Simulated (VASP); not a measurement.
# PbF₂: band edges against strain on one scale

PbF₂, interface, 48 atoms in the cell. PBE, strained superlattice; PAW potentials Pb_d, F (PBE set).

Units of each material: 4; Strain of each half: 0.01.

## Input

INCAR.step1:
```
PREC = Accurate
ENCUT = 600
EDIFF = 1E-7
ISMEAR = 0
SIGMA = 0.05
ALGO = Normal
LREAL = False
LASPH = True
NELM = 100
LWAVE = False
LCHARG = False
IBRION = 2
NSW = 30
ISIF = 3
EDIFFG = -0.005
KPAR = 4
```

INCAR.step2:
```
PREC = Accurate
ENCUT = 500
EDIFF = 1E-6
ISMEAR = 0
SIGMA = 0.05
ALGO = Normal
LREAL = False
LASPH = True
NELM = 100
LWAVE = False
LCHARG = False
LVHAR = True
KPAR = 4
```

INCAR.step4, as INCAR.step2 but for:
```
+ NCORE = 1
```

KPOINTS.step1:
```
k-points
0
Gamma
  7 7 7
```

KPOINTS.step2:
```
k-points
0
Gamma
  4 5 5
```

KPOINTS.step4:
```
k-points
0
Gamma
  4 5 1
```

POSCAR.step1:
```
PbF2
1.0
    0.0000000000      2.9636600000      2.9636600000
    2.9636600000      0.0000000000      2.9636600000
    2.9636600000      2.9636600000      0.0000000000
Pb F
1 2
Direct
    0.0000000000      0.0000000000      0.0000000000
    0.7500000000      0.7500000000      0.7500000000
    0.2500000000      0.2500000000      0.2500000000
```

POSCAR.step2:
```
PbF2
1.0
    5.9941708040      0.0000000000      0.0000000000
    0.0000000000      4.2385188231      0.0000000000
    0.0000000000      0.0000000000      4.1961336349
Pb F
2 4
Direct
    0.0000000000      0.0000000000      0.0000000000
    0.5000000000      0.5000000000      0.5000000000
    0.2500000000      0.5000000000      0.0000000000
    0.7500000000      0.5000000000      0.0000000000
    0.7500000000      0.0000000000      0.5000000000
    0.2500000000      0.0000000000      0.5000000000
```

POSCAR.step3:
```
PbF2
1.0
    5.9941708040      0.0000000000      0.0000000000
    0.0000000000      4.2385188231      0.0000000000
    0.0000000000      0.0000000000      4.2809040113
Pb F
2 4
Direct
    0.0000000000      0.0000000000      0.0000000000
    0.5000000000      0.5000000000      0.5000000000
    0.2500000000      0.5000000000      0.0000000000
    0.7500000000      0.5000000000      0.0000000000
    0.7500000000      0.0000000000      0.5000000000
    0.2500000000      0.0000000000      0.5000000000
```

POSCAR.step4:
```
PbF2
1.0
    5.9941708040      0.0000000000      0.0000000000
    0.0000000000      4.2385188231      0.0000000000
    0.0000000000      0.0000000000     33.9081505848
Pb F
16 32
Direct
    0.0000000000      0.0000000000      0.0000000000
    0.5000000000      0.5000000000      0.0618750000
    0.0000000000      0.0000000000      0.1237500000
    0.5000000000      0.5000000000      0.1856250000
    0.0000000000      0.0000000000      0.2475000000
    0.5000000000      0.5000000000      0.3093750000
    0.0000000000      0.0000000000      0.3712500000
    0.5000000000      0.5000000000      0.4331250000
    0.0000000000      0.0000000000      0.4950000000
    0.5000000000      0.5000000000      0.5581250000
    0.0000000000      0.0000000000      0.6212500000
    0.5000000000      0.5000000000      0.6843750000
    0.0000000000      0.0000000000      0.7475000000
    0.5000000000      0.5000000000      0.8106250000
    0.0000000000      0.0000000000      0.8737500000
    0.5000000000      0.5000000000      0.9368750000
    0.2500000000      0.5000000000      0.0000000000
    0.7500000000      0.5000000000      0.0000000000
    0.7500000000      0.0000000000      0.0618750000
    0.2500000000      0.0000000000      0.0618750000
    0.2500000000      0.5000000000      0.1237500000
    0.7500000000      0.5000000000      0.1237500000
    0.7500000000      0.0000000000      0.1856250000
    0.2500000000      0.0000000000      0.1856250000
    0.2500000000      0.5000000000      0.2475000000
    0.7500000000      0.5000000000      0.2475000000
    0.7500000000      0.0000000000      0.3093750000
    0.2500000000      0.0000000000      0.3093750000
    0.2500000000      0.5000000000      0.3712500000
    0.7500000000      0.5000000000      0.3712500000
    0.7500000000      0.0000000000      0.4331250000
    0.2500000000      0.0000000000      0.4331250000
    0.2500000000      0.5000000000      0.4950000000
    0.7500000000      0.5000000000      0.4950000000
    0.7500000000      0.0000000000      0.5581250000
    0.2500000000      0.0000000000      0.5581250000
    0.2500000000      0.5000000000      0.6212500000
    0.7500000000      0.5000000000      0.6212500000
    0.7500000000      0.0000000000      0.6843750000
    0.2500000000      0.0000000000      0.6843750000
    0.2500000000      0.5000000000      0.7475000000
    0.7500000000      0.5000000000      0.7475000000
    0.7500000000      0.0000000000      0.8106250000
    0.2500000000      0.0000000000      0.8106250000
    0.2500000000      0.5000000000      0.8737500000
    0.7500000000      0.5000000000      0.8737500000
    0.7500000000      0.0000000000      0.9368750000
    0.2500000000      0.0000000000      0.9368750000
```

Commands (each step's output is kept before the next begins):
```
cat potpaw_PBE.64/Pb_d/POTCAR potpaw_PBE.64/F/POTCAR > POTCAR
cp INCAR.step1 INCAR
cp KPOINTS.step1 KPOINTS
cp POSCAR.step1 POSCAR
mpirun -np 4 vasp_std > vasp.out
rm WAVECAR CHG
cp INCAR.step2 INCAR
cp KPOINTS.step2 KPOINTS
cp POSCAR.step2 POSCAR
mpirun -np 4 vasp_std > vasp.out
rm WAVECAR CHG
cp POSCAR.step3 POSCAR
mpirun -np 4 vasp_std > vasp.out
rm WAVECAR CHG
cp INCAR.step4 INCAR
cp KPOINTS.step4 KPOINTS
cp POSCAR.step4 POSCAR
mpirun -np 4 vasp_std > vasp.out
```

## Result

- Valence top per relative strain along the stack (eV): -2.56
- Conduction bottom per relative strain (eV): -3.22
- Valence top by core potentials (eV): -2.57

Limits: the edges are the highest filled and the lowest empty level on the mesh run, without spin-orbit coupling; the atoms keep their relative places in the strained layers; where strain splits an edge, another branch can lead in the pressed half than in the stretched one.

VASP 6.6.1 took 2117 s on 4 cores (Intel Xeon Platinum 8259CL @ 2.50GHz (Skylake/Cascade Lake)), a shared host.
